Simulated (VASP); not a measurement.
# CrClO₂F: screened Coulomb integrals of an active space by constrained RPA

CrClO₂F, molecule in box, 5 atoms in the cell. PBE, constrained RPA for the effective Coulomb interaction; PAW potentials O_GW, Cr_sv_GW, F_GW, Cl_GW (PBE set).

Room added around the molecule (Å): 8; Target states: HOMO-1 to LUMO+1; Empty bands asked for: 358; Cutoff of the response function (eV): 80.

## Input

INCAR.step1:
```
SYSTEM = CrClO2F
ENCUT    = 490            ! plane-wave cutoff, eV
PREC     = Accurate       ! precision mode
ISMEAR   = -1             ! smearing method
SIGMA    = 0.02           ! smearing width, eV
LASPH    = .True.         ! aspherical terms in the spheres
EDIFF    = 1E-7           ! SCF threshold, eV
GGA      = PE             ! functional
ALGO     = Normal         ! electronic algorithm
NELM     = 150            ! most SCF steps
LWAVE    = .True.         ! write WAVECAR
LCHARG   = .False.        ! write CHGCAR
```

INCAR.step2, as INCAR.step1 but for:
```
- NELM = 150
+ NELM = 40
+ NELMIN = 12
+ NBANDS = 378
+ LOPTICS = .True.
```

INCAR.step3:
```
ENCUT    = 490            # plane-wave cutoff, eV
PREC     = Accurate       # precision mode
ISMEAR   = -1             # smearing method
SIGMA    = 0.02           # smearing width, eV
LASPH    = T              # aspherical terms in the spheres
GGA      = PE             # functional
ALGO     = CRPA           # electronic algorithm
NBANDS   = 380            # bands
ENCUTGW  = 80             # cutoff of the response function
PRECFOCK = Fast         
LOCALIZED_BASIS= BLOCH        
LWAVE    = F              # write WAVECAR
LCHARG   = F              # write CHGCAR
NCRPA_BANDS= 19 20 21 22  
NTARGET_STATES= 19 20 21 22   
```

KPOINTS:
```
k-points
0
Gamma
  1 1 1
```

POSCAR:
```
CrClO2F
1.0
   10.5500000000      0.0000000000      0.0000000000
    0.0000000000     10.7400000000      0.0000000000
    0.0000000000      0.0000000000     10.5100000000
O Cr F Cl
2 1 1 1
Direct
    0.4564502300      0.4012942200      0.6193958200
    0.6209715600      0.3788919900      0.4506898100
    0.4896066300      0.4328864000      0.4808610800
    0.3790284400      0.3723184400      0.3806041800
    0.4971801000      0.6276815600      0.4612987600
```

Commands (each step's output is kept before the next begins):
```
cat potpaw_PBE.64/O_GW/POTCAR potpaw_PBE.64/Cr_sv_GW/POTCAR potpaw_PBE.64/F_GW/POTCAR potpaw_PBE.64/Cl_GW/POTCAR > POTCAR
cp INCAR.step1 INCAR
mpirun -np 4 vasp_std > vasp.out
cp INCAR.step2 INCAR
mpirun -np 4 vasp_std > vasp.out
cp INCAR.step3 INCAR
mpirun -np 4 vasp_std > vasp.out
```

## Result

- Screened Coulomb integral, mean over all pairs of target states (eV): 7.25
- Bare Coulomb integral, mean over all pairs (eV): 9.81
- Screened exchange between different states, mean (eV): 0.26
- Bare exchange between different states, mean (eV): 0.49

Target levels:

| Band | Energy (eV) | Occupation |
|---|---|---|
| 19 | -8.40 | 1.00 |
| 20 | -7.95 | 1.00 |
| 21 | -5.14 | 0.00 |
| 22 | -4.63 | 0.00 |

Screened density-density integrals (eV):

| Band | 19 | 20 | 21 | 22 |
|---|---|---|---|---|
| 19 | 8.23 | 6.88 | 6.57 | 6.37 |
| 20 | 6.88 | 7.58 | 6.89 | 6.99 |
| 21 | 6.57 | 6.89 | 8.50 | 7.73 |
| 22 | 6.37 | 6.99 | 7.73 | 8.84 |

Screened exchange integrals (eV):

| Band | 19 | 20 | 21 | 22 |
|---|---|---|---|---|
| 19 | 8.23 | 0.29 | 0.38 | 0.12 |
| 20 | 0.29 | 7.58 | 0.18 | 0.19 |
| 21 | 0.38 | 0.18 | 8.50 | 0.38 |
| 22 | 0.12 | 0.19 | 0.38 | 8.84 |

Bare density-density integrals (eV):

| Band | 19 | 20 | 21 | 22 |
|---|---|---|---|---|
| 19 | 11.15 | 8.50 | 7.60 | 7.10 |
| 20 | 8.50 | 9.77 | 8.05 | 8.45 |
| 21 | 7.60 | 8.05 | 14.48 | 13.59 |
| 22 | 7.10 | 8.45 | 13.59 | 14.93 |

Limits: another level lies only 0.03 eV from the targets, so small changes of the settings can swap it in.

VASP 6.6.1 took 252 s on 4 cores (Intel Xeon Platinum 8259CL @ 2.50GHz (Skylake/Cascade Lake)), a shared host.
